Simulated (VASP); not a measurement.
# Zn7CdSe8 (F-43m) in VASP: notebook, part 2 of 2

VASP 6.6.1. The steps go on from the part before.

## 3. Band structure, TB-mBJ

File POSCAR:

```
Zn7CdSe8                                
1.0
   -5.6982600659     -0.0000000000      5.6982600659
   -5.6982600659     -5.6982600659     -0.0000000000
    0.0000000000     -5.6982600659      5.6982600659
  Cd              Zn              Se            
     1     7     8
Direct
     0.0000000000000000    0.5000000000000000    1.0000000000000000
     0.9990600794051678    0.0009399205948322    0.9990600794051678
     0.9990600794051678    0.4990600794051678    0.5009399205948322
     0.9990600794051678    0.0009399205948322    0.5009399205948322
     0.5009399205948322    0.4990600794051678    0.9990600794051678
     0.5009399205948322    0.0009399205948322    0.9990600794051678
     0.5009399205948322    0.4990600794051678    0.5009399205948322
     0.5000000000000000    1.0000000000000000    0.5000000000000000
     0.1308235931793991    0.1075292204618099    0.1308235931793991
     0.1308235931793991    0.6308235931793991    0.1308235931793991
     0.1248358275794743    0.1250547241401776    0.6250547241401776
     0.1308235931793991    0.6308235931793991    0.6075292204618099
     0.6250547241401776    0.1250547241401776    0.1248358275794743
     0.6075292204618099    0.6308235931793991    0.1308235931793991
     0.6250547241401776    0.1250547241401776    0.6250547241401776
     0.6250547241401776    0.6248358275794743    0.6250547241401776
```

File INCAR.step1:

```
SYSTEM = Zn7CdSe8
ALGO = Normal
EDIFF = 1E-5
ENCUT = 520
GGA = PE
ISIF = 2
ISMEAR = 0
KPAR = 4
LASPH = .TRUE.
LCHARG = .FALSE.
LREAL = .FALSE.
LWAVE = .TRUE.
NBANDS = 86
NELM = 80
PREC = Accurate
SIGMA = 0.03
```

File INCAR.step2:

```
SYSTEM = Zn7CdSe8
ALGO = Normal
EDIFF = 1E-6
ENCUT = 520
ISIF = 2
ISMEAR = 0
ISTART = 1
KPAR = 4
LASPH = .TRUE.
LCHARG = .FALSE.
LREAL = .FALSE.
LWAVE = .FALSE.
METAGGA = MBJ
NBANDS = 86
NELM = 80
PREC = Accurate
SIGMA = 0.03
```

File KPOINTS:

```
k-points
0
G
  4 4 4
  0 0 0
```

File KPOINTS_OPT:

```
explicit points
6
Reciprocal
 0.0000000000  0.0000000000  0.0000000000 1
 0.3750000000  0.3750000000  0.7500000000 1
 0.5000000000  0.5000000000  0.5000000000 1
 0.6250000000  0.2500000000  0.6250000000 1
 0.5000000000  0.2500000000  0.7500000000 1
 0.5000000000  0.0000000000  0.5000000000 1
```

Potentials or basis: VASP PAW PBE potentials, release 64 (Cd, Zn, Se).

Command:

```sh
> cat potpaw_PBE.64/Cd/POTCAR potpaw_PBE.64/Zn/POTCAR potpaw_PBE.64/Se/POTCAR > POTCAR
> cp INCAR.step1 INCAR
> mpirun -np 4 vasp_std > vasp.out
> cp INCAR.step2 INCAR
> mpirun -np 4 vasp_std > vasp.out
```

OUTCAR:

```text
SYSTEM = Zn7CdSe8
   EDIFF = 1E-6
   ENCUT = 520
   ISIF = 2
   ISMEAR = 0
   ISTART = 1
   LASPH = .TRUE.
   LREAL = .FALSE.
   METAGGA = MBJ
   NELM = 80
   PREC = Accurate

 ion  position               nearest neighbor table
   1  0.000  0.500  0.000-   9 2.58  12 2.58  14 2.58  10 2.58
   2  0.999  0.001  0.999-  10 2.44   9 2.44  11 2.46  13 2.46
   3  0.999  0.499  0.501-  10 2.44  12 2.44  11 2.46  16 2.46
   4  0.999  0.001  0.501-   9 2.44  12 2.44  15 2.46  11 2.46
   5  0.501  0.499  0.999-  10 2.44  14 2.44  13 2.46  16 2.46
   6  0.501  0.001  0.999-   9 2.44  14 2.44  15 2.46  13 2.46
[... 8 lines left out ...]
  15  0.625  0.125  0.625-   4 2.46   6 2.46   7 2.46   8 2.47
  16  0.625  0.625  0.625-   3 2.46   5 2.46   7 2.46   8 2.47

  LATTYP: Found a face centered cubic cell.
 ALAT       =    11.3965201318

  Lattice vectors:

 A1 = (  -5.6982600659,   0.0000000000,   5.6982600659)
 A2 = (  -5.6982600659,  -5.6982600659,   0.0000000000)
 A3 = (   0.0000000000,  -5.6982600659,   5.6982600659)

Analysis of symmetry for initial positions (statically):
=====================================================================
 Subroutine PRICEL returns:
 Original cell was already a primitive cell.

 Routine SETGRP: Setting up the symmetry group for a
 face centered cubic supercell.

 Subroutine GETGRP returns: Found 24 space group operations
 (whereof  4 operations were pure point group operations)
 out of a pool of 48 trial point group operations.

The static configuration has the point symmetry C_2v.
 The point group associated with its full space group is T_d .

Analysis of symmetry for dynamics (positions and initial velocities):
=====================================================================
 Subroutine PRICEL returns:
 Original cell was already a primitive cell.

 Routine SETGRP: Setting up the symmetry group for a
 face centered cubic supercell.

 Subroutine GETGRP returns: Found 24 space group operations
 (whereof  4 operations were pure point group operations)
 out of a pool of 48 trial point group operations.

The dynamic configuration has the point symmetry C_2v.
 The point group associated with its full space group is T_d .

 Subroutine INISYM returns: Found 24 space group operations
 (whereof  4 operations are pure point group operations),
 and found     1 'primitive' translations

----------------------------------------------------------------------------------------

                                     Primitive cell

  volume of cell :     370.0469

  direct lattice vectors                    reciprocal lattice vectors
    -5.698260066  0.000000000  5.698260066    -0.087746083  0.087746083  0.087746083
    -5.698260066 -5.698260066  0.000000000    -0.087746083 -0.087746083 -0.087746083
     0.000000000 -5.698260066  5.698260066     0.087746083 -0.087746083  0.087746083

  length of vectors
     8.058556667  8.058556667  8.058556667     0.151980674  0.151980674  0.151980674

  position of ions in fractional coordinates (direct lattice)
     0.000000000  0.500000000  0.000000000
     0.999060079  0.000939921  0.999060079
     0.999060079  0.499060079  0.500939921
     0.999060079  0.000939921  0.500939921
[... 62 lines left out ...]
  0.500000  0.000000  0.000000      4.000000
  0.250000  0.250000  0.000000      6.000000
  0.500000  0.250000  0.000000     24.000000
 -0.250000  0.250000  0.000000     12.000000
  0.500000  0.500000  0.000000      3.000000
 -0.250000  0.500000  0.250000      6.000000
   k-points           NKPTS =      8   k-points in BZ     NKDIM =      8   number of bands    NBANDS=     86
   number of dos      NEDOS =    301   number of ions     NIONS =     16
   total plane-waves  NPLWV = 216000
   dimension x,y,z NGX =    60 NGY =   60 NGZ =   60
   dimension x,y,z NGXF=   120 NGYF=  120 NGZF=  120
   ions per type =               1   7   8
   NGX,Y,Z   is equivalent  to a cutoff of  12.38, 12.38, 12.38 a.u.
   NGXF,Y,Z  is equivalent  to a cutoff of  24.76, 24.76, 24.76 a.u.
 SYSTEM =  Zn7CdSe8
   PREC   = accura    normal or accurate (medium, high low for compatibility)
   ISTART =      1    job   : 0-new  1-cont  2-samecut
   ICHARG =      0    charge: 1-file 2-atom 10-const
   ISPIN  =      1    spin polarized calculation?
   LNONCOLLINEAR =      F non collinear calculations
   LSORBIT =      F    spin-orbit coupling
   LASPH  =      T    aspherical Exc in radial PAW
   ENCUT  =  520.0 eV  38.22 Ry    6.18 a.u.  14.98 14.98 14.98*2*pi/ulx,y,z
   NELM   =     80;   NELMIN=  2; NELMDL=  0     # of ELM steps
   EDIFF  = 0.1E-05   stopping-criterion for ELM
   LREAL  =      F    real-space projection
   EDIFFG = 0.1E-04   stopping-criterion for IOM
   NSW    =      0    number of steps for IOM
   IBRION =     -1    ionic relax: 0-MD 1-quasi-New 2-CG
   NFREE  =      0    steps in history (QN), initial steepest desc. (CG)
   ISIF   =      2    stress and relaxation
   ISYM   =      2    0-nonsym 1-usesym 2-fastsym
   POTIM  = 0.5000    time-step for ionic-motion
   TEBEG  =    0.0;   TEEND  =   0.0 temperature during run
   PSTRESS=    0.0 pullay stress
   NELECT =     144.0000    total number of electrons
   NUPDOWN=      -1.0000    fix difference up-down
   EMIN   =  10.00;   EMAX   =-10.00  energy-range for DOS
   EFERMI =   0.00;   METHOD = LEGACY
   ISMEAR =     0;   SIGMA  =   0.03  broadening in eV -4-tet -1-fermi 0-gaus
   EFERMI_NEDOS =   21; number of points for ismear=-14 and -15
   IALGO  =     38    algorithm
   IMIX   =      4    mixing-type and parameters
     AMIX     =   0.40;   BMIX     =  1.00
     AMIX_MAG =   1.60;   BMIX_MAG =  1.00
  volume/ion in A,a.u.               =      23.13       156.07
  Fermi-wavevector in a.u.,A,eV,Ry     =   1.195208  2.258615 19.436216  1.428522
  Thomas-Fermi vector in A             =   2.331179
   LORBIT       =      0    0 simple, 1 ext, 2 COOP (PROOUT), +10 PAW based schemes
   METAGGA = MBJ    functional components
   LHFCALC =     F    Hartree Fock is set to
   AEXX    =    0.0000 exact exchange contribution
   IVDW    =     0    specifies the selected vdW correction
   LEPSILON=     F    determine dielectric tensor
   LRPA    =     F    only Hartree local field effects (RPA)
 non-spin polarized calculation
 Gauss-broadening in eV      SIGMA  =   0.03
  energy-cutoff  :      520.00
  volume of cell :      370.05
 maximum number of plane-waves:     10002
   NGX = 29   NGY = 29   NGZ = 29

 number of electron     144.0000097 magnetization

 Free energy of the ion-electron system (eV)
  ---------------------------------------------------
  ext. energy  EPLUGINS =         0.00000000
  ---------------------------------------------------
  free energy    TOTEN  =      1962.87605590 eV

  energy without entropy =     1962.87605590  energy(sigma->0) =     1962.87605590

 E-fermi :   2.0638     XC(G=0):  -8.3779

 val. band max:        1.8801582391   @ k =   0.0000   0.0000   0.0000
 cond. band min:       4.5005078087   @ k =   0.0000   0.0000   0.0000
 fundamental gap:      2.6203495696
 Fermi energy:         2.0638157114

 k-point     1 :       0.0000    0.0000    0.0000
  band No.  band energies     occupation
      1     -11.1115      2.00000
      2     -10.4291      2.00000
      3     -10.4289      2.00000
      4     -10.4289      2.00000
      5     -10.3972      2.00000
      6     -10.1876      2.00000
[... 685 lines left out ...]
     83       7.7021      0.00000
     84       7.7646      0.00000
 [bands above 84 left out]

------------------------ aborting loop because EDIFF is reached ----------------------------------------

  FORCE on cell =-STRESS in cart. coord.  units (eV):
  Direction    XX          YY          ZZ          XY          YZ          ZX
  --------------------------------------------------------------------------------------
  -------------------------------------------------------------------------------------
  Total     -608.1625005   -608.1625005   -608.1625005     -0.0000000     -0.0000000      0.0000000
  in kB    -2633.1368176  -2633.1368176  -2633.1368176     -0.0000000     -0.0000000      0.0000000
  external PRESSURE =   -2633.1368176 kB  Pullay stress =       0.0000000 kB

 VOLUME and BASIS-vectors are now :
 -----------------------------------------------------------------------------
  energy-cutoff  :      520.00
  volume of cell :      370.05
      direct lattice vectors                 reciprocal lattice vectors
    -5.698260066  0.000000000  5.698260066    -0.087746083  0.087746083  0.087746083
    -5.698260066 -5.698260066  0.000000000    -0.087746083 -0.087746083 -0.087746083
     0.000000000 -5.698260066  5.698260066     0.087746083 -0.087746083  0.087746083

 POSITION                                       TOTAL-FORCE (eV/Angst)
 -----------------------------------------------------------------------------------
     -2.84913     -2.84913      0.00000        -0.000000     -0.000000      0.000000
     -5.69826     -5.69826     11.38581        -0.000000     -0.000000      0.573729
     -8.53668     -5.69826      8.54739        -0.573729     -0.000000      0.000000
     -5.69826     -2.85984      8.54739        -0.000000      0.573729      0.000000
     -5.69826     -8.53668      8.54739        -0.000000     -0.573729      0.000000
     -2.85984     -5.69826      8.54739         0.573729     -0.000000      0.000000
[... 8 lines left out ...]
     -4.27432     -4.27432      7.12345         0.002332      0.002332     -0.002332
     -7.12220     -7.12220      7.12345        -0.002332     -0.002332     -0.002332
 -----------------------------------------------------------------------------------
    total drift:                               -0.003249     -0.003249      0.003249

  FREE ENERGIE OF THE ION-ELECTRON SYSTEM (eV)
  ---------------------------------------------------
  free  energy   TOTEN  =      1962.8760559049 eV

  energy  without entropy=     1962.8760559049  energy(sigma->0) =     1962.87605590
```

Wall time 4.1 min (4 MPI ranks of Intel Xeon 6975P-C (Granite Rapids), shared host); peak memory 0.7 GiB.

What came out:

| Quantity | Value |
| --- | --- |
| Band gap on the k mesh | 2.62 eV, direct |
| Band gap along the path | 2.62 eV, direct |

Caveat: the PAW data sets were made with another functional, which shifts forces and pressure a little.

## 4. Band structure, TB-mBJ, spin-orbit coupling, no magnetisation

POSCAR is that of step 3.

File INCAR.step1:

```
SYSTEM = Zn7CdSe8
ALGO = Normal
EDIFF = 1E-5
ENCUT = 520
GGA = PE
GGA_COMPAT = .FALSE.
ISIF = 2
ISMEAR = 0
KPAR = 4
LASPH = .TRUE.
LCHARG = .FALSE.
LNONCOLLINEAR = .TRUE.
LORBIT = 11
LREAL = .FALSE.
LSORBIT = .TRUE.
LWAVE = .TRUE.
MAGMOM = 0 0 0 0 0 0 0 0 0 0 0 0 0 0 0 0 0 0 0 0 0 0 0 0 0 0 0 0 0 0 0 0 0 0 0 0 0 0 0 0 0 0 0 0 0 0 0 0
NBANDS = 172
NELM = 80
PREC = Accurate
SIGMA = 0.03
```

File INCAR.step2:

```
SYSTEM = Zn7CdSe8
ALGO = Normal
EDIFF = 1E-6
ENCUT = 520
GGA_COMPAT = .FALSE.
ISIF = 2
ISMEAR = 0
ISTART = 1
KPAR = 4
LASPH = .TRUE.
LCHARG = .FALSE.
LNONCOLLINEAR = .TRUE.
LORBIT = 11
LREAL = .FALSE.
LSORBIT = .TRUE.
LWAVE = .FALSE.
MAGMOM = 0 0 0 0 0 0 0 0 0 0 0 0 0 0 0 0 0 0 0 0 0 0 0 0 0 0 0 0 0 0 0 0 0 0 0 0 0 0 0 0 0 0 0 0 0 0 0 0
METAGGA = MBJ
NBANDS = 172
NELM = 80
PREC = Accurate
SIGMA = 0.03
```

KPOINTS is that of step 3.

KPOINTS_OPT is that of step 3.

Command:

```sh
> cat potpaw_PBE.64/Cd/POTCAR potpaw_PBE.64/Zn/POTCAR potpaw_PBE.64/Se/POTCAR > POTCAR
> cp INCAR.step1 INCAR
> mpirun -np 4 vasp_ncl > vasp.out
> cp INCAR.step2 INCAR
> mpirun -np 4 vasp_ncl > vasp.out
```

Run time: 29 min. Hardware: 4 MPI ranks of Intel Xeon 6975P-C (Granite Rapids), shared host; peak memory 2.3 GiB.

The run converged. Its results:

```
Valence electrons inside the program's atomic spheres : Cd 10.26; Zn 10.63, 10.61; Se 4.30, 4.28
```

Caveat: the PAW data sets were made with another functional, which shifts forces and pressure a little.

## 5. Band structure, PBEsol

File INCAR:

```
SYSTEM = Zn7CdSe8
PREC     = Accurate       ! precision mode
ENCUT    = 520            ! plane-wave cutoff, eV
EDIFF    = 1E-6           ! SCF threshold, eV
ISMEAR   = 0              ! smearing method
SIGMA    = 0.03           ! smearing width, eV
LREAL    = .FALSE.        ! projectors in reciprocal space
LASPH    = .TRUE.         ! aspherical terms in the spheres
NELM     = 80             ! most SCF steps
ALGO     = Fast           ! electronic algorithm
ISIF     = 2              ! what is computed and relaxed
LWAVE    = .FALSE.        ! write WAVECAR
LCHARG   = .FALSE.        ! write CHGCAR
GGA      = PS             ! functional
NBANDS   = 86             ! bands
ICORELEVEL= 1            
KPAR     = 2
```

File KPOINTS:

```
Automatic mesh
0
G
  4 4 4
  0 0 0
```

File POSCAR:

```
Zn7CdSe8                                
1.0
   -5.6982600660      0.0000000000      5.6982600660
   -5.6982600660     -5.6982600660      0.0000000000
   -0.0000000000     -5.6982600660      5.6982600660
  Cd              Zn              Se            
     1     7     8
Direct
     1.0000000000000000    0.5000000000000000    1.0000000000000000
     0.9990600793694299    0.0009399206305701    0.9990600793694299
     0.9990600793694299    0.4990600793694299    0.5009399206305701
     0.9990600793694299    0.0009399206305701    0.5009399206305701
     0.5009399206305701    0.4990600793694299    0.9990600793694299
     0.5009399206305701    0.0009399206305701    0.9990600793694299
     0.5009399206305701    0.4990600793694299    0.5009399206305701
     0.5000000000000000    0.0000000000000000    0.5000000000000000
     0.1308235932071116    0.1075292203786724    0.1308235932071116
     0.1308235932071116    0.6308235932071116    0.1308235932071116
     0.1248358275830514    0.1250547241389805    0.6250547241389806
     0.1308235932071116    0.6308235932071116    0.6075292203786724
     0.6250547241389806    0.1250547241389805    0.1248358275830514
     0.6075292203786724    0.6308235932071116    0.1308235932071116
     0.6250547241389806    0.1250547241389805    0.6250547241389806
     0.6250547241389806    0.6248358275830513    0.6250547241389806
```

KPOINTS_OPT is that of step 4.

Command:

```sh
> cat potpaw_PBE.64/Cd/POTCAR potpaw_PBE.64/Zn/POTCAR potpaw_PBE.64/Se/POTCAR > POTCAR
> mpirun -np 2 vasp_std > vasp.out
```

It took 9.2 min on 2 MPI ranks of Intel Xeon Platinum 8259CL at 2.50GHz (Skylake/Cascade Lake), shared host; peak memory 0.58 GiB.

The run converged. Its results:

```
Free energy             : -53.4279 eV
Pressure                : 0.0 GPa
Largest force           : 0.004 eV/Å
Band gap on the k mesh  : 1.06 eV, direct
Band gap along the path : 1.06 eV, direct
```

Forces on the atoms (eV/Å):
```
Cd   0.000  0.000  0.000
Zn   0.000  0.000  0.000
Zn   0.000  0.000  0.000
Zn   0.000  0.000  0.000
Zn   0.000  0.000  0.000
Zn   0.000  0.000  0.000
Zn   0.000  0.000  0.000
Zn   0.000  0.000  0.000
Se   0.000  0.000  0.000
Se   0.000  0.000  0.000
Se  -0.002  0.002  0.002
Se   0.000  0.000  0.000
Se   0.002 -0.002  0.002
Se   0.000  0.000  0.000
Se   0.002  0.002 -0.002
Se  -0.002 -0.002 -0.002
```

Levels at points of the mesh, in eV from the valence-band top:
```tsv
k point	band 70	band 71	band 72	band 73	band 74	band 75
(0.00, 0.00, 0.00)	0.00	0.00	0.00	1.06	2.38	2.38
(0.50, 0.00, 0.00)	-0.57	-0.39	-0.39	2.49	2.66	3.45
(0.50, 0.50, 0.00)	-0.89	-0.79	-0.79	3.72	3.76	3.76
```

Core levels (eV, on the scale of the bands):
```
atom                                                                                     levels
1 Cd  1s -26514.0, 2s -3931.2, 2p -3526.5, 3s -728.1, 3p -595.4, 3d -387.8, 4s -100.2, 4p -61.3
2 Zn                                     1s -9519.3, 2s -1152.8, 2p -998.5, 3s -123.8, 3p -78.0
3 Zn                                     1s -9519.3, 2s -1152.8, 2p -998.5, 3s -123.8, 3p -78.0
4 Zn                                     1s -9519.3, 2s -1152.8, 2p -998.5, 3s -123.8, 3p -78.0
5 Zn                                     1s -9519.3, 2s -1152.8, 2p -998.5, 3s -123.8, 3p -78.0
6 Zn                                     1s -9519.3, 2s -1152.8, 2p -998.5, 3s -123.8, 3p -78.0
```

Caveat: the PAW data sets were made with another functional, which shifts forces and pressure a little.

## 6. Overview

```csv
level,spin,gap on the mesh (eV),pressure (GPa)
r2SCAN,off,1.74,1.0
TB-mBJ,off,2.62,-
TB-mBJ,"SOC, no magnetisation",-,-
PBEsol,off,1.06,0.0
```

Alike in all rows: task band structure; potentials or basis VASP PAW PBE potentials, release 64 (Cd, Zn, Se); cell as given; k mesh 4 × 4 × 4; cutoff (eV) 520; smearing gaussian 0.03 eV.

On the cell as given the gap runs from 1.06 eV (PBEsol) to 2.62 eV (TB-mBJ).

Caveats: the PAW data sets were made with another functional, which shifts forces and pressure a little.

Total energies depend on the potentials used, so only differences within one code and one set of settings carry meaning.
